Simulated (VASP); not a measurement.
Method: PBE GGA, VASP's PBE PAW potentials (set 64) (plane waves; VASP).

A VASP calculation is set up with these files.

INCAR:
```
! general
SYSTEM =MoSe2
PREC   =Accurate
ENCUT  =400
LREAL  =.FALSE.
LASPH  =.TRUE.

! electronic loop
EDIFF  =1E-6
NELM   =100
ALGO   =Normal
LMAXMIX=4

! smearing
ISMEAR =0
SIGMA  =0.05

! functional
GGA    =PE

! ions
IBRION =2
NSW    =60
ISIF   =3
EDIFFG =-0.02

! output
LWAVE  =.FALSE.
LCHARG =.FALSE.
```

File POSCAR:
```
MoSe2
1.0
  1.6600515994  -2.8752941462   0.0000000000
  1.6600515994   2.8752941462   0.0000000000
  0.0000000000   0.0000000000  14.0405942085
Mo Se
2 4
Cart
  1.6600515994   0.9584332989   3.5101485521
  1.6600515994  -0.9584332989  10.5304456564
  1.6600515994   0.9584332989  12.2016319424
  1.6600515994  -0.9584332989   5.1813348382
  1.6600515994  -0.9584332989   1.8389622661
  1.6600515994   0.9584332989   8.8592593703
```

**KPOINTS**
```
Automatic mesh
0
Gamma
7 7 2
0 0 0
```

POTCAR, in this order: Mo_sv Se (PBE.64 set). Program: vasp_std.

**Question.** What will the output report for the number of irreducible k-points (NKPTS), number of bands (NBANDS), largest plane-wave count, number of space-group operations, FFT grid (NGX, NGY, NGZ)?

**Answer.** 
```yaml
number of irreducible k-points (NKPTS): 16
number of bands (NBANDS): 31
largest_plane_wave_count: 2482
number_of_space_group_operations: 24
FFT grid (NGX, NGY, NGZ): 24 × 24 × 96
```

The compound is MoSe2 in the 2H layered structure. It was relaxed first, which changed the volume by +11 %. The start is the result of an earlier pass.
